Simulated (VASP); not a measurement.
Level of theory: PBEsol GGA, VASP's PBE PAW potentials (set 64) (plane waves; VASP).

VASP input:

**INCAR**
```
ALGO  =  Normal
EDIFF  =  1E-7
EDIFFG  =  -0.01
ENCUT  =  480
GGA  =  PS
IBRION  =  2
ISIF  =  3
ISMEAR  =  1
LASPH  =  .TRUE.
LCHARG  =  .FALSE.
LMAXMIX  =  6
LREAL  =  .FALSE.
LWAVE  =  .FALSE.
NELM  =  100
NSW  =  40
PREC  =  Accurate
PSTRESS  =  50
SIGMA  =  0.1
SYSTEM  =  TmTe
```

**KPOINTS**
```
Automatic mesh
0
Gamma
10 10 10
0 0 0
```

**POSCAR**
```
TmTe
1
    0.0000000000     2.9367948357     2.9367948357
    2.9367948357    -0.0000000000     2.9367948357
    2.9367948357     2.9367948357     0.0000000000
Tm Te
1 1
Direct
  0.5000000000   0.5000000000   0.5000000000
  0.0000000000   0.0000000000   0.0000000000
```

POTCAR, in this order: Tm_3 Te (PBE.64 set). Program: vasp_std.

What VASP printed:

OUTCAR:
```
 ion  position               nearest neighbor table
   1  0.500  0.500  0.500-   2 2.94   2 2.94   2 2.94   2 2.94   2 2.94   2 2.94
   2  0.000  0.000  0.000-   1 2.94   1 2.94   1 2.94   1 2.94   1 2.94   1 2.94
  LATTYP: Found a face centered cubic cell.
 ALAT       =     5.8735896714
 Subroutine PRICEL returns:
 Original cell was already a primitive cell.
 Subroutine GETGRP returns: Found 48 space group operations
The static configuration has the point symmetry O_h .
The dynamic configuration has the point symmetry O_h .
 Subroutine INISYM returns: Found 48 space group operations
 Subroutine IBZKPT returns following result:
 Found     47 irreducible k-points:

 Following reciprocal coordinates:
            Coordinates               Weight
  0.000000  0.000000  0.000000      1.000000
  0.100000  0.000000  0.000000      8.000000
  0.200000  0.000000  0.000000      8.000000
  0.300000  0.000000  0.000000      8.000000
  0.400000  0.000000  0.000000      8.000000
  0.500000  0.000000  0.000000      4.000000
  0.100000  0.100000  0.000000      6.000000
  0.200000  0.100000  0.000000     24.000000
  0.300000  0.100000  0.000000     24.000000
  0.400000  0.100000  0.000000     24.000000
  0.500000  0.100000  0.000000     24.000000
 -0.400000  0.100000  0.000000     24.000000
 -0.300000  0.100000  0.000000     24.000000
 -0.200000  0.100000  0.000000     24.000000
 -0.100000  0.100000  0.000000     12.000000
  0.200000  0.200000  0.000000      6.000000
  0.300000  0.200000  0.000000     24.000000
  0.400000  0.200000  0.000000     24.000000
  0.500000  0.200000  0.000000     24.000000
 -0.400000  0.200000  0.000000     24.000000
 -0.300000  0.200000  0.000000     24.000000
 -0.200000  0.200000  0.000000     12.000000
  0.300000  0.300000  0.000000      6.000000
  0.400000  0.300000  0.000000     24.000000
...
```

**OSZICAR**
```
       N       E                     dE             d eps       ncg     rms          rms(c)
DAV:   1     0.512107076017E+02    0.51211E+02   -0.60308E+03  1050   0.109E+03
DAV:   2    -0.662060112796E+01   -0.57831E+02   -0.53873E+02  1296   0.285E+02
DAV:   3    -0.106762135641E+02   -0.40556E+01   -0.37922E+01  1625   0.470E+01
DAV:   4    -0.108178784577E+02   -0.14166E+00   -0.13705E+00  1610   0.704E+00
DAV:   5    -0.108209501682E+02   -0.30717E-02   -0.30636E-02  1428   0.887E-01    0.211E+01
DAV:   6    -0.108150352574E+02    0.59149E-02   -0.62705E-02  1676   0.237E+00    0.128E+01
DAV:   7    -0.108318144098E+02   -0.16779E-01   -0.44923E-02  1655   0.235E+00    0.347E-01
DAV:   8    -0.108296921372E+02    0.21223E-02   -0.10873E-02  1671   0.880E-01    0.813E-02
DAV:   9    -0.108296980670E+02   -0.59298E-05   -0.27908E-04  1280   0.144E-01    0.491E-02
DAV:  10    -0.108296955524E+02    0.25145E-05   -0.21995E-05  1582   0.414E-02    0.222E-02
DAV:  11    -0.108296949889E+02    0.56355E-06   -0.41070E-06  1656   0.166E-02    0.137E-02
DAV:  12    -0.108296946096E+02    0.37929E-06   -0.43724E-07  1662   0.639E-03    0.173E-03
DAV:  13    -0.108296946032E+02    0.63440E-08   -0.18992E-08   787   0.131E-03
   1 F= -.92487733E+01 E0= -.92490483E+01  d E =-.924877E+01
```

OUTCAR:
```
------------------------ aborting loop because EDIFF is reached ----------------------------------------
  FORCE on cell =-STRESS in cart. coord.  units (eV):
  Direction    XX          YY          ZZ          XY          YZ          ZX
  --------------------------------------------------------------------------------------
  Total        1.5952907      1.5952907      1.5952907      0.0000000      0.0000000     -0.0000000
  in kB       50.4544629     50.4544629     50.4544629      0.0000000      0.0000000     -0.0000000
  external PRESSURE =       0.4544629 kB  Pullay stress =      50.0000000 kB
  volume of cell :       50.66
      direct lattice vectors                 reciprocal lattice vectors
     0.000000000  2.936794836  2.936794836    -0.170253636  0.170253636  0.170253636
     2.936794836  0.000000000  2.936794836     0.170253636 -0.170253636  0.170253636
     2.936794836  2.936794836  0.000000000     0.170253636  0.170253636 -0.170253636
  FREE ENERGIE OF THE ION-ELECTRON SYSTEM (eV)
  ---------------------------------------------------
  free  energy   TOTEN  =       -10.8296946032 eV

  energy  without entropy=      -10.8305195610  energy(sigma->0) =      -10.82996959
  enthalpy is  TOTEN    =        -9.2487733390 eV   P V=        1.5809212643

 reached required accuracy - stopping structural energy minimisation
```
(Selected blocks of OUTCAR.)

The 4f electrons are frozen in the core of the lanthanide potential, so 4f levels, which can set the real gap, and their magnetism are missing.

The structure comes from a computed database's TmTe entry (Fm-3m); how it stands against other phases isn't given here. It was relaxed first under an external pressure of 5 GPa. The electron count is odd and the run is not spin-polarised, which forces a metal.
